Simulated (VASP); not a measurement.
OSZICAR of a VASP run on Cu$_{3}$Au (L1_2):

File OSZICAR:
```
       N       E                     dE             d eps       ncg     rms          rms(c)
DAV:   1     0.346739564838E+03    0.34674E+03   -0.19678E+04  6708   0.258E+03
DAV:   2     0.126097436978E+02   -0.33413E+03   -0.32514E+03  6516   0.435E+02
DAV:   3    -0.192569034650E+02   -0.31867E+02   -0.30517E+02  7998   0.173E+02
DAV:   4    -0.202729848934E+02   -0.10161E+01   -0.10076E+01  8992   0.346E+01
DAV:   5    -0.202878493327E+02   -0.14864E-01   -0.14840E-01  9478   0.327E+00    0.175E+01
DAV:   6    -0.184419795356E+02    0.18459E+01   -0.33027E+01  7392   0.131E+02    0.806E+00
DAV:   7    -0.170566386001E+02    0.13853E+01   -0.85019E+00  7970   0.961E+01    0.521E+00
DAV:   8    -0.170537663456E+02    0.28723E-02   -0.57409E-01  8852   0.883E+00    0.347E+00
DAV:   9    -0.170579029898E+02   -0.41366E-02   -0.37775E-01 10022   0.156E+01    0.215E+00
DAV:  10    -0.170222687710E+02    0.35634E-01   -0.11907E-01 10520   0.113E+01    0.506E-01
DAV:  11    -0.170220300670E+02    0.23870E-03   -0.33320E-02 10108   0.383E+00    0.359E-01
DAV:  12    -0.170217109855E+02    0.31908E-03   -0.21530E-03  9790   0.994E-01    0.632E-02
DAV:  13    -0.170216901943E+02    0.20791E-04   -0.32131E-04  9992   0.281E-01    0.157E-02
DAV:  14    -0.170216906627E+02   -0.46840E-06   -0.20631E-05  8810   0.787E-02    0.375E-03
DAV:  15    -0.170216906588E+02    0.39126E-08   -0.69756E-07  7062   0.324E-02
   1 F= -.17021691E+02 E0= -.17020861E+02  d E =-.248985E-02
```

Task: Which electronic solver shows in the log?

Result: It is blocked Davidson (ALGO = Normal, or the opening steps of other solvers). The INCAR had ALGO = Normal.

Task: Can the final energy be trusted as converged?

Result: The calculation finished and met its thresholds. It stopped with EDIFF = 1E-7, NELM = 100 (PBEsol GGA, plane waves, VASP's PBE PAW potentials (set 64)).

The compound is Cu3Au in the L1_2 structure. This cell was strained or had an atom moved on purpose.
